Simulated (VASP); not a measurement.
A 63-atom supercell of SiC (zinc blende) holds Si vacancy in charge state +1. It is relaxed twice, with the total moment held at 1 and at 3 μB. Method: PBE GGA, VASP's PBE PAW potentials (set 64) (plane waves; VASP 6.6.1). Numerical set-up: PREC = Normal, LREAL = Auto, ISYM = 0, NELECT = 251.0, EDIFF = 1E-5, 400 eV cut-off, 1×1×1 Γ-centred mesh, Gaussian smearing of 0.050 eV, potentials Si C.

The cell is charged, with a uniform compensating background. The supercell is sampled at Γ alone, which is coarse: total energies, pressure and levels can be off, energies of defects by several tenths of an eV.

### Question
Which spin state lies lower, and by how much?

### Answer
The state with 1 μB lies lower, by 0.63 eV.

The cell is a supercell with a defect, built from SiC (zinc blende).
